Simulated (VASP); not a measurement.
Input:

Space group Fm-3m (No. 225); a = b = c = 5.9202 Å, α = β = γ = 90.00°

```tsv
atom	site	symmetry	x	y	z
Na	4a	m-3m	0.0000	0.0000	0.0000
Br	4b	m-3m	0.5000	0.5000	0.5000
```
(The calculation used a cell of 2 atoms; values per cell refer to that cell.)

The numbers are results of PBEsol GGA, VASP's PBE PAW potentials (set 64) (plane waves; VASP), not measurements. Settings: 480 eV cut-off, 8×8×8 Γ-centred mesh, Gaussian smearing of 0.050 eV, potentials Na_pv Br.

Each relaxation starts from this cell; other phases were not tried.

Q: The cell is relaxed at 2 GPa. What happens?

A: The volume per atom goes from 25.94 to 24.12 Å³ (-7.0 %), and the cell becomes a = b = c = 5.779 Å, α = β = γ = 90.00°, space group Fm-3m. The gap on the mesh goes from 4.07 to 4.30 eV.

Q: The cell is relaxed at 30 GPa. What happens?

A: The volume per atom goes from 25.94 to 16.39 Å³ (-36.8 %), and the cell becomes a = b = c = 5.0807 Å, α = β = γ = 90.00°, space group Fm-3m. The gap on the mesh goes from 4.07 to 5.62 eV.

Failed runs are left out, and for metals the shear rows, which the mesh's noise covers.

The compound is NaBr in the rock salt structure.
